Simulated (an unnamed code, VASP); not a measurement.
# SnGe: VASP beside the unnamed code, part 2 of 2

Aim: how closely do two programs agree when they are given the same cell, functional and k mesh? The cell is taken from a series of runs on this material, whose earlier steps may have relaxed, scaled, displaced or heated it; both programs get it as it stands.

VASP 6.6.1 and the unnamed code.

So far: Set-up; VASP: zone-centre phonons, PBEsol, pair 1.

## 3. The unnamed code: zone-centre phonons, PBEsol, pair 1

Level of this step: the unnamed code beside VASP: Kohn-Sham DFT, plane waves, PBEsol (unnamed code).

The unnamed code runs on its PAW soft_1 files.

The same cell, functional, mesh and smearing now go to the unnamed code, which takes its cutoff from its data sets.

input.yaml

```yaml
crystal:
  lattice:
    - [4.2135525034, 0.0, 0.0]
    - [-2.1067762517, 3.7235137838, 0.0]
    - [0.0, 0.0, 25.3]
  atoms:
    - { symbol: Ge, position: [0.3344281517, 0.6688563034, 0.4104237104] }
    - { symbol: Sn, position: [0.6655718483, 0.3311436966, 0.3800901236] }
  periodic: [true, true, false]
kpoints:
  mp_grid: { grid: [9, 9, 1] }
hamiltonian:
  xc: pbesol
  pseudopotentials: { kind: paw, paw: { folder: soft_1 }, xc_functional: pbe }
scf:
  occupations: { method: gaussian, width: 0.01 }
output:
  eigenvalues: true
phonons:
  method: dfpt
```

Command:

```sh
dft run input.yaml --threads 4 --pin off --max-ram 16384MiB --backend cpu --events-out ev --progress --plain --runs-dir out
```

Numbers of over 12 decimals in the logs are rounded to 6 here.

Output:

```text
zone centre: on kpoints.mp_grid the ground state, and the responses unless they are solved on pairs of k-points, stand on 25 of the mesh's 81 k-points, reduced under 2 symmetry operations, with k and −k counted as one. Each operation leaves every solved displacement unchanged or reverses it
Engine: dft, aarch64-unknown-linux-gnu
Pseudopotentials: kind: paw
Pseudopotential: Ge, paw, valence charge 14, recommended cutoff 420 eV (normal), soft_1/Ge.paw
Pseudopotential: Sn, paw, valence charge 14, recommended cutoff 420 eV (normal), soft_1/Sn.paw
Functional definition: PBEsol
  exchange = pbesol_x
  correlation = pbesol_c
Crystal: 2 atoms, lattice volume = 396.937 Å³
Basis set: ecut = 420 eV, 7735 PW (Γ), exchange–correlation on 60×60×360 points (8 copies of the dense FFT grid, shifted against one another)
Bands: 18, of which v1, the nominal top of the filled ones, is band 14 counted from 1 (13 counted from 0)
Symmetry: 2 space group operations
k-points: 25 of 81 (time reversal used)
Non-local potential: Ge, projectors of the file, l = 0: 2, l = 1: 2, l = 2: 3, l = 3: 1
Non-local potential: Sn, projectors of the file, l = 0: 2, l = 1: 2, l = 2: 2, l = 3: 1
PAW form: soft (Blöchl's): semilocal exchange-correlation on the pseudo side does not see the compensation charge
PAW frozen core: Ge, regenerated for the run's functional, and the local potential with it (the file was generated under x = pbe(κ = 0.804, μ = 0.219515), c = pbe(β = 0.066725))
PAW frozen core: Sn, regenerated for the run's functional, and the local potential with it (the file was generated under x = pbe(κ = 0.804, μ = 0.219515), c = pbe(β = 0.066725))
PAW one-centre angular grid: Ge, 590 points (default); XC on 64 Gauss nodes
PAW one-centre angular grid: Sn, 590 points (default); XC on 64 Gauss nodes
Initial density: superposition of atomic densities (neutral atoms: chi_scale 0, normalization atom)
Initial wavefunctions: pseudopotential atomic-orbital guess
Functional: x = pbesol(κ = 0.804, μ = 0.123457), c = pbesol(β = 0.046)
iter 1 solved again at ethr=2.86e-3 eV; its pass at ethr=3.10e-3 eV (dr2=8.02e-1 eV) is discarded
SCF iter   1: F=—  HF=-10202.392300 eV  |F-HF|=—  |Δ(HF+E_count)|=         —  Δρ=1.06e-2  dr2=8.13e-1  ethr=2.86e-3  ⟨swp⟩=1.1  Hψ=4058  notcnv=0
preconditioner: auto → Resta (q_TF=auto, 1.754 Å⁻¹)  ε∞=1.4  [insulator: Δε(μ)=0.526 eV  Ē_g=8.207 eV  σ=0.010 eV  W_gap=1.00  n_scr=32 (ndim 8)  ℏωp=5.3 eV  f_vac=0.780  D(μ)=0.00/eV (n_scr^D=0)  ε∞_Penn≈1.4  vacuum switching on, ρ_ref=4.9e-3 e/Å³]
SCF iter   2: F=—  HF=-10202.233999 eV  |F-HF|=—  |Δ(HF+E_count)|=   1.58e-1  Δρ=5.56e-3  dr2=3.80e-1  ethr=2.86e-3  ⟨swp⟩=4.7  Hψ=1098  notcnv=0
SCF iter   3: F=—  HF=-10202.207410 eV  |F-HF|=—  |Δ(HF+E_count)|=   2.66e-2  Δρ=3.62e-3  dr2=2.56e-1  ethr=1.36e-3  ⟨swp⟩=4.3  Hψ=1205  notcnv=0
SCF iter   4: F=—  HF=-10202.167524 eV  |F-HF|=—  |Δ(HF+E_count)|=   3.99e-2  Δρ=9.89e-4  dr2=2.49e-3  ethr=9.14e-4  ⟨swp⟩=3.7  Hψ=940  notcnv=0
SCF iter   5: F=—  HF=-10202.167822 eV  |F-HF|=—  |Δ(HF+E_count)|=   2.98e-4  Δρ=2.80e-4  dr2=2.97e-4  ethr=8.89e-6  ⟨swp⟩=4.5  Hψ=1148  notcnv=0
SCF iter   6: F=—  HF=-10202.167865 eV  |F-HF|=—  |Δ(HF+E_count)|=   4.29e-5  Δρ=8.73e-5  dr2=2.67e-5  ethr=1.06e-6  ⟨swp⟩=3.7  Hψ=1125  notcnv=0
SCF iter   7: F=—  HF=-10202.167879 eV  |F-HF|=—  |Δ(HF+E_count)|=   1.39e-5  Δρ=1.44e-5  dr2=1.09e-6  ethr=9.54e-8  ⟨swp⟩=3.0  Hψ=853  notcnv=0
SCF iter   8: F=—  HF=-10202.167827 eV  |F-HF|=—  |Δ(HF+E_count)|=   5.14e-5  Δρ=3.94e-6  dr2=7.36e-8  ethr=3.89e-9  ⟨swp⟩=3.1  Hψ=860  notcnv=0
SCF iter   9: F=—  HF=-10202.167828 eV  |F-HF|=—  |Δ(HF+E_count)|=   1.45e-7  Δρ=1.43e-6  dr2=8.62e-9  ethr=2.63e-10  ⟨swp⟩=3.6  Hψ=984  notcnv=0
SCF iter  10: F=—  HF=-10202.167828 eV  |F-HF|=—  |Δ(HF+E_count)|=  3.53e-10  Δρ=2.87e-7  dr2=3.53e-10  ethr=3.08e-11  ⟨swp⟩=2.4  Hψ=829  notcnv=0
SCF iter  11: F=—  HF=-10202.167828 eV  |F-HF|=—  |Δ(HF+E_count)|=  2.33e-10  Δρ=9.57e-8  dr2=4.03e-11  ethr=1.26e-12  ⟨swp⟩=2.9  Hψ=903  notcnv=0
SCF iter  12: F=—  HF=-10202.167828 eV  |F-HF|=—  |Δ(HF+E_count)|=  9.46e-11  Δρ=2.96e-8  dr2=1.65e-11  ethr=1.00e-12  ⟨swp⟩=11.2  Hψ=3043  notcnv=0
SCF iter  13: F=-10202.167828 eV  HF=-10202.167828 eV  |F-HF|=3.64e-12  |Δ(HF+E_count)|=  2.55e-11  Δρ=6.26e-9  dr2=1.84e-13  ethr=1.00e-12  ⟨swp⟩=7.1  Hψ=1967  notcnv=0
SCF 1 converged in 13 iterations: F = -10202.167828 eV  dr2 = 1.84e-13
  greatest PAW one-centre occupation: 0.998 electrons in one spin orbital (limit 2), on the Ge atom at site 0 (counted from 0), in its partial waves of l = 2
DFPT response loops at Γ: preconditioner auto → none (the input reference at scf.mixing.eps_inf says where Resta's filter doesn't serve); β = 0.50; Broyden in place of MSR1
SCF converged after 13 iterations
Free energy (F): -10202.167828 eV
Harris-Foulkes:  -10202.167828 eV  (|F-HF|=3.64e-12)
Internal energy: -10202.167828 eV  (E = F + TS)
E sigma→0 (E₀):  -10202.167828 eV
Fermi energy:    -4.411211 eV
--- Per-component energies (eV) ---
  E_band       = -613.641639
  E_kinetic    = 259.958279
  E_local      = -28739.076745  (includes V_loc(G=0)·N_el)
  E_nonlocal   = 364.390023
  E_hartree    = 14128.005686
  E_xc         = -194.673745
  E_vxc        = -143.898961  (∫ρ·V_xc dr)
  E_paw        = -6265.915792  (= ΣΔE_a)
  E_vpaw       = -611.025918  (= ΣTr[D̂ρ^β])
  E_aug_tail   = 0.000311  (compensation charges beyond the density's cutoff)
  E_ewald      = 10243.941377
  E_core_change = 1.202777  (= ΣΔE_core)
  E_smearing   = -0.000000  (= −TS)
  E_closure    = 0.000000  (closes the sum)
  Σ components = -10202.167828   (vs F -10202.167828, Δ=0.00e0)
--- Band table (eV; the first three rows and the last of 25) ---
  k-point 0: bands = [... 10 lower, -14.8983, -7.7473, -4.7075, -4.5316, -3.8012, -2.2011, -0.6627, -0.5984]
  k-point 1: bands = [... 10 lower, -14.7760, -7.8618, -5.8244, -4.7853, -2.7103, -2.1281, -0.7976, -0.1528]
  k-point 2: bands = [... 10 lower, -14.4154, -8.6525, -6.3739, -5.2857, -2.5037, -2.1210, -0.2439, 0.3144]
  k-point 24: bands = [... 10 lower, -13.4551, -10.3099, -6.9843, -5.6511, -3.1180, -0.5729, -0.2313, 0.5574]
--- Phonons (Γ-DFPT): 6 representative perturbations + reference, on 25 of 81 k-points (Σ response iterations 19) ---
  k mesh reduced under 2 symmetry operations, with k and −k counted as one. Each operation leaves every solved displacement unchanged or reverses it
  ASR residual: 1.654e-4 → 0.000e0 eV/Å²; symmetrization residual: 1.469e-5 eV/Å²
  ASR residual per site (eV/Å²): 9.10e-5 1.65e-4
  Γ frequencies (cm⁻¹): 0.00 0.00 0.00 145.04 241.67 242.69
  non-analytic LO–TO correction: not included (Born effective charges unavailable; polar crystals: no LO–TO splitting at Γ)
```

The job ended after 33 s (4 threads of Arm Neoverse V1, shared host; peak memory 1.2 GiB).

## 4. Side by side

Known differences besides the potentials themselves: the unnamed code cuts the interaction across the vacuum, VASP repeats the sheet without a dipole correction; the cutoff is 420 eV in the unnamed code and 500 eV in VASP; the unnamed code makes its cores anew for this functional, VASP keeps those of its PBE data sets. Total energies have different zeros and are not compared.

Both answers:

```tsv
quantity	unnamed code	VASP	difference
optical mode 1 (cm⁻¹)	145.0	144.4	+0.46 %
optical mode 2 (cm⁻¹)	241.7	241.2	+0.19 %
optical mode 3 (cm⁻¹)	242.7	241.8	+0.38 %
```

Modes are paired by rising frequency, not by their patterns, so a pair may set unlike modes beside each other; they are those without the splitting of longitudinal modes. Where the cell holds vacuum, a pressure given here is an average over it and none of the material.

## 5. The unnamed code: zone-centre phonons, PBEsol, pair 2

Second derivatives magnify differences that forces hide, and they need a tight electronic threshold.

The cell is taken from a series of runs on this material, whose earlier steps may have relaxed, scaled, displaced or heated it; both programs get it as it stands.

input.yaml, the sections that differ from step 3:

```yaml
crystal:
  lattice:
    - [4.2995433708, 0.0, 0.0]
    - [-2.1497716854, 3.6490435082, 0.0]
    - [0.0, 0.0, 25.3]
  atoms:
    - { symbol: Ge, position: [0.3321923721, 0.6643847441, 0.4104234763] }
    - { symbol: Sn, position: [0.6678076279, 0.3356152559, 0.3800903577] }
  periodic: [true, true, false]
# kpoints, hamiltonian, scf, output, phonons: as in step 3
```

Output:

```text
[...]
Crystal: 2 atoms, lattice volume = 396.937 Å³
Basis set: ecut = 420 eV, 7727 PW (Γ), exchange–correlation on 60×60×360 points (8 copies of the dense FFT grid, shifted against one another)
Bands: 18, of which v1, the nominal top of the filled ones, is band 14 counted from 1 (13 counted from 0)
Symmetry: 2 space group operations
k-points: 25 of 81 (time reversal used)
[...]
k-point 2: bands = [... 10 lower, -14.3939, -8.5585, -6.3273, -5.4957, -2.6838, -2.1429, -0.1459, 0.3402]
  k-point 24: bands = [... 10 lower, -13.5089, -10.3111, -6.9402, -5.6795, -3.1259, -0.3087 (-0.3087°), -0.1036, 0.6033]
  ° read free of the cell's end (the report's vacuum.weakly_bound_levels)
[...]
ASR residual: 5.957e-5 → 0.000e0 eV/Å²; symmetrization residual: 1.596e-5 eV/Å²
  ASR residual per site (eV/Å²): 2.59e-5 5.96e-5
  Γ frequencies (cm⁻¹): 0.00 0.00 0.00 145.03 241.37 243.00
[...]
[key lines of the parts left out:]
SCF converged after 13 iterations
Free energy (F): -10202.167910 eV
Fermi energy:    -4.411226 eV
```

Wall time 34 s (4 threads of Arm Neoverse V1, shared host); peak memory 1.2 GiB.

## 6. VASP: zone-centre phonons, PBEsol, pair 2

The same cell, functional, mesh and smearing now go to VASP, with its own data sets.

INCAR

```
SYSTEM = SnGe
PREC = Accurate
ENCUT = 500
EDIFF = 1E-08
NELM = 120
ISMEAR = 0
SIGMA = 0.01
LREAL = .FALSE.
ALGO = Normal
GGA = PS
NBANDS = 20
LORBIT = 11
LWAVE = .FALSE.
LCHARG = .FALSE.
ISIF = 2
IBRION = 8
LASPH = .TRUE.
GGA_COMPAT = .FALSE.
EFERMI = MIDGAP
NELMDL = -8
KPAR = 2
```

POSCAR

```
SnGe
1.0
    4.2995433708      0.0000000000      0.0000000000
   -2.1497716854      3.6490435082      0.0000000000
    0.0000000000      0.0000000000     25.3000000000
Ge Sn
1 1
Direct
    0.3321923721      0.6643847441      0.4104234763
    0.6678076280      0.3356152559      0.3800903577
```

KPOINTS

```
Automatic mesh
0
Gamma
9 9 1
0 0 0
```

PAW data sets: Ge_d and Sn_d (PBE family, release 64).

Command:

```sh
mpirun -np 2 vasp_std
```

Output:

```text
[banner, memory and clock lines left out]
running    2 mpi-ranks, on    1 nodes
[...]
[... a notice as in an earlier step ...]

 LDA part: xc-table for (Slater+PW92), standard interpolation
 POSCAR, INCAR and KPOINTS ok, starting setup
[...]
entering main loop
       N       E                     dE             d eps       ncg     rms          rms(c)
DAV:   1     0.165012124545E+03    0.16501E+03   -0.13197E+04  1208   0.120E+03
DAV:   2     0.752750391957E+01   -0.15748E+03   -0.15425E+03  1228   0.262E+02
DAV:   3    -0.772621864174E+01   -0.15254E+02   -0.15222E+02  1352   0.107E+02
DAV:   4    -0.824575000873E+01   -0.51953E+00   -0.51912E+00  1240   0.238E+01
[...]
DAV:  26    -0.800832020605E+01   -0.12699E-06   -0.10523E-09   904   0.164E-04    0.127E-05
DAV:  27    -0.800832023777E+01   -0.31725E-07    0.22969E-10   964   0.143E-04    0.537E-06
DAV:  28    -0.800832024295E+01   -0.51778E-08    0.68486E-10   924   0.774E-05
   1 F= -.80083202E+01 E0= -.80083202E+01  d E =-.106900E-58
[...]
RMM:  23    -0.219489354144E+00   -0.30355E-07   -0.26935E-09  2087   0.232E-05    0.634E-06
RMM:  24    -0.219489388824E+00   -0.34680E-07   -0.43133E-09  2005   0.216E-05    0.603E-07
RMM:  25    -0.219489390763E+00   -0.19388E-08   -0.20620E-09  1969   0.204E-05    0.874E-07
 first order change of Fermi-energy   0.10548E-01
 force on displaced ion       2 direction 2 :   0.000  -9.727   0.099
 Linear response progress:
  Degree of freedom:   6/  6
       N       E                     dE             d eps       ncg     rms          rms(c)
RMM:   1    -0.230103673877E+00   -0.23010E+00    0.82425E-01  1130   0.107E+01
RMM:   2    -0.237497073459E+00   -0.73934E-02   -0.23066E-02  1899   0.106E+00    0.738E-02
RMM:   3    -0.237605906150E+00   -0.10883E-03   -0.26156E-03  2050   0.453E-01    0.288E-02
RMM:   4    -0.237543060520E+00    0.62846E-04   -0.61713E-04  1979   0.215E-01    0.179E-02
[...]
RMM:  18    -0.237567536678E+00   -0.78956E-07    0.11538E-09  2041   0.517E-05    0.623E-06
RMM:  19    -0.237567551079E+00   -0.14401E-07   -0.11103E-10  1974   0.418E-05    0.301E-06
RMM:  20    -0.237567542853E+00    0.82261E-08   -0.66180E-10  2014   0.318E-05    0.931E-07
 first order change of Fermi-energy   0.36989E+00
 force on displaced ion       2 direction 3 :  -0.000   0.100  -3.461
 Linear response finished
```

OUTCAR, selected parts (step 6):

```text
  Total        0.2871317      0.7795994     -0.0249204      0.0000000      0.0001213      0.0000000
  in kB        1.1589637      3.1467351     -0.1005876      0.0000000      0.0004896      0.0000000
  external PRESSURE =       1.4017037 kB  Pullay stress =       0.0000000 kB

 POSITION                                       TOTAL-FORCE (eV/Angst)
 -----------------------------------------------------------------------------------
      0.00000      2.42437     10.38371         0.000000     -0.000208      0.000004
      2.14977      1.22467      9.61629        -0.000000      0.000208     -0.000004
 -----------------------------------------------------------------------------------
    total drift:                                0.000004     -0.001201     -0.000103

[... 1 part as in an earlier step ...]

[... 1 further part left out ...]
```

## 7. Side by side

The two programs side by side:

```tsv
quantity	unnamed code	VASP	difference
optical mode 1 (cm⁻¹)	145.0	144.6	+0.33 %
optical mode 2 (cm⁻¹)	241.4	241.1	+0.13 %
optical mode 3 (cm⁻¹)	243.0	242.1	+0.36 %
```

Modes are paired by rising frequency, not by their patterns, so a pair may set unlike modes beside each other; they are those without the splitting of longitudinal modes. Where the cell holds vacuum, a pressure given here is an average over it and none of the material.

## 8. VASP: zone-centre phonons, PBEsol, pair 3

Second derivatives magnify differences that forces hide, and they need a tight electronic threshold.

INCAR is that of step 6.

POSCAR

```
SnGe
1.0
    4.2565479371      0.0000000000      0.0000000000
   -2.1282739686      3.7235137838      0.0000000000
    0.0000000000      0.0000000000     25.3000000000
Ge Sn
1 1
Direct
    0.3338722279      0.6677444558      0.4102199184
    0.6661277721      0.3322555442      0.3802939156
```

KPOINTS is that of step 6.

Command:

```sh
mpirun -np 2 vasp_std
```

Output:

```text
[... set-up lines as in an earlier step ...]
 entering main loop
       N       E                     dE             d eps       ncg     rms          rms(c)
DAV:   1     0.163064729478E+03    0.16306E+03   -0.13273E+04  1208   0.120E+03
DAV:   2     0.768766979693E+01   -0.15538E+03   -0.15155E+03  1204   0.260E+02
DAV:   3    -0.773032093685E+01   -0.15418E+02   -0.15315E+02  1380   0.106E+02
DAV:   4    -0.824338635924E+01   -0.51307E+00   -0.51247E+00  1208   0.233E+01
[...]
DAV:  26    -0.801439183628E+01   -0.11922E-06   -0.90997E-10   928   0.177E-04    0.103E-05
DAV:  27    -0.801439186634E+01   -0.30060E-07    0.32688E-10   952   0.122E-04    0.462E-06
DAV:  28    -0.801439187246E+01   -0.61209E-08    0.68810E-10   872   0.765E-05
   1 F= -.80143919E+01 E0= -.80143919E+01  d E =-.350241E-56
 Linear response reoptimize wavefunctions to high precision
DAV:   1    -0.801439187746E+01   -0.49977E-08    0.71109E-10   892   0.521E-05
DAV:   2    -0.801439187746E+01    0.00000E+00    0.77355E-10   816   0.328E-05
 Linear response DOF=           6
 Linear response progress:
[...]
RMM:   9    -0.219812538110E+00   -0.73140E-06   -0.21874E-06  2111   0.118E-02    0.126E-03
RMM:  10    -0.219813570140E+00   -0.10320E-05   -0.69949E-07  2218   0.622E-03    0.121E-03
RMM:  11    -0.219814193400E+00   -0.62326E-06   -0.44625E-07  2161   0.323E-03    0.121E-03
 first order change of Fermi-energy  -0.47703E-02
 force on displaced ion       2 direction 2 :   0.000  -9.416  -0.046
 Linear response progress:
  Degree of freedom:   6/  6
       N       E                     dE             d eps       ncg     rms          rms(c)
RMM:   1    -0.229845975373E+00   -0.22985E+00    0.82238E-01  1134   0.106E+01
RMM:   2    -0.237232639132E+00   -0.73867E-02   -0.22843E-02  1904   0.105E+00    0.727E-02
RMM:   3    -0.237338235661E+00   -0.10560E-03   -0.26157E-03  2065   0.447E-01    0.282E-02
RMM:   4    -0.237275240687E+00    0.62995E-04   -0.60269E-04  1984   0.210E-01    0.177E-02
[...]
RMM:  19    -0.237297283935E+00   -0.23296E-07   -0.71562E-11  1979   0.426E-05    0.198E-06
RMM:  20    -0.237297268398E+00    0.15536E-07   -0.25637E-10  2016   0.344E-05    0.923E-07
RMM:  21    -0.237297272373E+00   -0.39745E-08   -0.31425E-10  2003   0.241E-05    0.549E-07
 first order change of Fermi-energy   0.37013E+00
 force on displaced ion       2 direction 3 :   0.000  -0.047  -3.408
 Linear response finished
```

OUTCAR, selected parts (step 8):

```text
  Total        0.3730125      0.1189576     -0.0241637     -0.0000000     -0.0001633      0.0000000
  in kB        1.4904002      0.4753045     -0.0965480     -0.0000000     -0.0006524      0.0000000
  external PRESSURE =       0.6230522 kB  Pullay stress =       0.0000000 kB

 POSITION                                       TOTAL-FORCE (eV/Angst)
 -----------------------------------------------------------------------------------
     -0.00000      2.48636     10.37856         0.000000     -0.000463      0.000286
      2.12827      1.23716      9.62144        -0.000000      0.000463     -0.000286
 -----------------------------------------------------------------------------------
    total drift:                                0.000001      0.000207      0.000098

[... 1 part as in an earlier step ...]

[... 1 further part left out ...]
```

## 9. The unnamed code: zone-centre phonons, PBEsol, pair 3

The same cell, functional, mesh and smearing now go to the unnamed code, which takes its cutoff from its data sets.

The cell is taken from a series of runs on this material, whose earlier steps may have relaxed, scaled, displaced or heated it; both programs get it as it stands.

input.yaml, the sections that differ from step 5:

```yaml
crystal:
  lattice:
    - [4.2565479371, 0.0, 0.0]
    - [-2.1282739686, 3.7235137838, 0.0]
    - [0.0, 0.0, 25.3]
  atoms:
    - { symbol: Ge, position: [0.3338722279, 0.6677444558, 0.4102199184] }
    - { symbol: Sn, position: [0.6661277721, 0.3322555442, 0.3802939156] }
  periodic: [true, true, false]
# kpoints, hamiltonian, scf, output, phonons: as in step 5
```

Command:

```sh
dft run input.yaml --threads 4 --pin off --max-ram 16384MiB --backend cpu --events-out ev --progress --plain --runs-dir out
```

Output:

```text
[...]
Crystal: 2 atoms, lattice volume = 400.988 Å³
Basis set: ecut = 420 eV, 7823 PW (Γ), exchange–correlation on 60×60×360 points (8 copies of the dense FFT grid, shifted against one another)
Bands: 18, of which v1, the nominal top of the filled ones, is band 14 counted from 1 (13 counted from 0)
Symmetry: 2 space group operations
k-points: 25 of 81 (time reversal used)
[...]
k-point 2: bands = [... 10 lower, -14.3852, -8.6618, -6.3496, -5.3804, -2.5948, -2.1512, -0.2721, 0.3128]
  k-point 24: bands = [... 10 lower, -13.4582, -10.3371, -6.9804, -5.6447, -3.1303, -0.6066, -0.2300, 0.5466]
[...]
ASR residual: 7.907e-5 → 0.000e0 eV/Å²; symmetrization residual: 1.628e-5 eV/Å²
  ASR residual per site (eV/Å²): 7.91e-5 6.12e-5
  Γ frequencies (cm⁻¹): 0.00 0.00 0.00 143.72 238.41 239.11
[...]
[key lines of the parts left out:]
SCF converged after 11 iterations
Free energy (F): -10202.174096 eV
Fermi energy:    -4.411946 eV
```

Wall time 33 s (4 threads of Arm Neoverse V1, shared host); peak memory 1.2 GiB.

## 10. Comparison

Compared:

```tsv
quantity	unnamed code	VASP	difference
optical mode 1 (cm⁻¹)	143.7	143.2	+0.35 %
optical mode 2 (cm⁻¹)	238.4	237.9	+0.21 %
optical mode 3 (cm⁻¹)	239.1	238.0	+0.46 %
```

Modes are paired by rising frequency, not by their patterns, so a pair may set unlike modes beside each other; they are those without the splitting of longitudinal modes. Where the cell holds vacuum, a pressure given here is an average over it and none of the material.

## 11. Results

* r.m.s. difference of the optical zone-centre modes, each program's sorted by frequency (zone-centre phonons, PBEsol, pair 1): 0.71 cm⁻¹
* r.m.s. difference of the optical zone-centre modes, each program's sorted by frequency (zone-centre phonons, PBEsol, pair 2): 0.60 cm⁻¹
* r.m.s. difference of the optical zone-centre modes, each program's sorted by frequency (zone-centre phonons, PBEsol, pair 3): 0.75 cm⁻¹

In words: The r.m.s. difference of the optical zone-centre modes, each program's sorted by frequency is 0.71 cm⁻¹ (zone-centre phonons, PBEsol, pair 1). 1 further pair of this series is not shown here. Such differences can come from data sets, numerical settings and the points named under the comparisons, not from the functional's error against experiment.

[Lines on the potential files, build, host, timing and source positions are cut from VASP's logs without a mark.]

[Logs are printed without paths, hosts, clocks, repeated set-up lines and the standing remarks that a program may print on its own settings, such as how far it seeks lower states.]

[Hosts, paths, dates, database ids (printed as entryN), source tags and the programs' standing remarks are cut or masked in the printed files.]

[VASP runs that did not converge can be left out without a line of their own.]
